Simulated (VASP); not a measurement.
Method: HSEsol screened hybrid, VASP's PBE PAW potentials (set 64) (plane waves; VASP).

A VASP calculation is set up with these files.

**KPOINTS**
```
Regular mesh
0
Gamma
  6 6 6
```

### INCAR
```
ALGO = Normal
LHFCALC = .TRUE.
ISMEAR = 0
PRECFOCK = Fast
LCHARG = .FALSE.
LREAL = .FALSE.
LASPH = .TRUE.   # aspherical one-centre terms
LWAVE = .FALSE.
GGA = PS
PREC = Accurate
SIGMA = 0.05   # width (eV)
AEXX = 0.25
SYSTEM = SrTe
NELM = 60
ISYM = 3
EDIFF = 1E-6   # SCF stop (eV)
HFSCREEN = 0.2   # 1/Angstrom
ISIF = 2   # forces and stress, cell fixed
LMAXMIX = 4
ENCUT = 520
```

File POSCAR:
```
SrTe
1
    0.0000000000     3.2583991801     3.2583991801
    3.2583991801     0.0000000000     3.2583991801
    3.2583991801     3.2583991801     0.0000000000
Sr Te
1 1
Direct
  0.0000000000   0.0000000000   0.0000000000
  0.5000000000   0.5000000000   0.5000000000
```

POTCAR, in this order: Sr_sv Te (PBE.64 set). Program: vasp_std. Read from the step before: WAVECAR.

The run wrote:

File OSZICAR:
```
       N       E                     dE             d eps       ncg     rms          rms(c)
DAV:   1    -0.985226111664E+01   -0.98523E+01   -0.96266E-01   420   0.705E+00    0.968E+00
DAV:   2    -0.985708771097E+01   -0.48266E-02   -0.22283E-02   564   0.118E+00    0.602E+00
DAV:   3    -0.985613358671E+01    0.95412E-03   -0.13227E-03   464   0.312E-01    0.359E+00
DAV:   4    -0.985579848501E+01    0.33510E-03   -0.47936E-04   468   0.161E-01    0.213E+00
DAV:   5    -0.985571868879E+01    0.79796E-04   -0.19415E-04   596   0.901E-02    0.128E+00
DAV:   6    -0.985569916833E+01    0.19520E-04   -0.37881E-05   600   0.404E-02    0.756E-01
DAV:   7    -0.985569431975E+01    0.48486E-05   -0.84763E-06   572   0.198E-02    0.450E-01
DAV:   8    -0.985569290508E+01    0.14147E-05   -0.20203E-06   428   0.101E-02    0.266E-01
DAV:   9    -0.985569290631E+01   -0.12315E-08   -0.69767E-07   288   0.614E-03
   1 F= -.98556929E+01 E0= -.98556929E+01  d E =-.740298E-22
```

File OUTCAR:
```
------------------------ aborting loop because EDIFF is reached ----------------------------------------
  FORCE on cell =-STRESS in cart. coord.  units (eV):
  Direction    XX          YY          ZZ          XY          YZ          ZX
  --------------------------------------------------------------------------------------
  Total        0.8321240      0.8321240      0.8321240      0.0000000      0.0000000      0.0000000
  in kB       19.2688482     19.2688482     19.2688482      0.0000000      0.0000000      0.0000000
  external PRESSURE =      19.2688482 kB  Pullay stress =       0.0000000 kB
  volume of cell :       69.19
      direct lattice vectors                 reciprocal lattice vectors
     0.000000000  3.258399180  3.258399180    -0.153449584  0.153449584  0.153449584
     3.258399180  0.000000000  3.258399180     0.153449584 -0.153449584  0.153449584
     3.258399180  3.258399180  0.000000000     0.153449584  0.153449584 -0.153449584
 POSITION                                       TOTAL-FORCE (eV/Angst)
 -----------------------------------------------------------------------------------
      0.00000      0.00000      0.00000        -0.000000     -0.000000     -0.000000
      3.25840      3.25840      3.25840         0.000000      0.000000      0.000000
 -----------------------------------------------------------------------------------
    total drift:                               -0.000000     -0.000000     -0.000000
  FREE ENERGIE OF THE ION-ELECTRON SYSTEM (eV)
  ---------------------------------------------------
  free  energy   TOTEN  =        -9.8556929063 eV

  energy  without entropy=       -9.8556929063  energy(sigma->0) =       -9.85569291

  exchange ACFDT corr.  =         0.00000000  see jH, gK, PRB 81, 115126
```
(Selected blocks of OUTCAR.)

### OUTCAR
```
 val. band max:        2.7444819123   @ k =   0.0000   0.0000   0.0000

 cond. band min:       4.9266103044   @ k =   0.5000   0.5000   0.0000


 Fermi energy:         3.0727829504

 k-point     1 :       0.0000    0.0000    0.0000
  band No.  band energies     occupation
      1     -34.2209      2.00000
      2     -14.9637      2.00000
      3     -14.9637      2.00000
      4     -14.9637      2.00000
      5      -8.4253      2.00000
      6       2.7445      2.00000
      7       2.7445      2.00000
      8       2.7445      2.00000
      9       6.5510      0.00000
     10       6.7965      0.00000
     11       6.7965      0.00000
     12       6.7965      0.00000

 k-point     2 :       0.1667    0.0000    0.0000
  band No.  band energies     occupation
      1     -34.2191      2.00000
      2     -15.0176      2.00000
      3     -14.9649      2.00000
      4     -14.9649      2.00000
      5      -8.2206      2.00000
      6       1.5604      2.00000
      7       2.3074      2.00000
      8       2.3074      2.00000
      9       6.6773      0.00000
     10       7.2108      0.00000
     11       7.2108      0.00000
     12       8.0255      0.00000

 k-point     3 :       0.3333    0.0000    0.0000
  band No.  band energies     occupation
      1     -34.2154      2.00000
      2     -15.1206      2.00000
      3     -14.9673      2.00000
      4     -14.9673      2.00000
      5      -7.7759      2.00000
      6       0.0033      2.00000
      7       1.6616      2.00000
      8       1.6616      2.00000
      9       6.9023      0.00000
     10       8.2391      0.00000
     11       8.2391      0.00000
     12       9.6209      0.00000

 k-point     4 :       0.5000    0.0000    0.0000
  band No.  band energies     occupation
      1     -34.2136      2.00000
      2     -15.1698      2.00000
      3     -14.9685      2.00000
      4     -14.9685      2.00000
      5      -7.5284      2.00000
      6      -0.6395      2.00000
...
```

Unless said otherwise, spin-orbit coupling is left out, though it shifts the bands of the heavy elements here.

The compound is SrTe in the rock salt structure. This cell is one point of a volume scan, at 0.91 of the reference volume. The cell's shape comes from a PBE relaxation.
